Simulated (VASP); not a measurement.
A convergence study with VASP on NbN (space group no. 225 when undisturbed): a few settings are varied, all else stays as given below, so the limit is that of these other settings. One atom is moved off its site, so that forces are finite.

```xyz
2
Lattice="0.0000 2.1840 2.1840 2.1840 0.0000 2.1840 2.1840 2.1840 0.0000" Properties=species:S:1:pos:R:3 pbc="T T T"
Nb     0.0000     0.0000     0.0500
N      2.1840     2.1840     2.1840
```

The numbers are results of PBEsol GGA, VASP's PBE PAW potentials (set 64) (plane waves; VASP), not measurements. The last row used: 400 eV cut-off, 13×13×13 Γ-centred mesh, Gaussian smearing of 0.10 eV, potentials Nb_sv N.

```csv
setting,E (eV/atom),pressure (GPa),irreducible k-points
NBANDS = 10,-10.8973,-0.04,196
NBANDS = 11,[?],-1.16,196
NBANDS = 12,-10.9470,-1.16,196
NBANDS = 13,-10.9470,-1.18,196
NBANDS = 15,-10.9470,-1.17,196
NBANDS = 19,-10.9470,-1.18,196
NBANDS = 25,-10.9470,-1.18,196
NBANDS = 41,-10.9470,-1.18,196
```

Some entries are withheld; supply them.

- NBANDS = 11, E (eV/atom): -10.9467

VASP warned of too few bands at NBANDS = 10; NBANDS = 11; NBANDS = 12; NBANDS = 13.

Left out are rungs that failed or repeat a setting and relaxations that didn't move; long series are thinned to 24 rows.

The structure is a typed NbN crystal (space group no. 225). The cell was not relaxed at this level, it is distorted from the ideal structure.
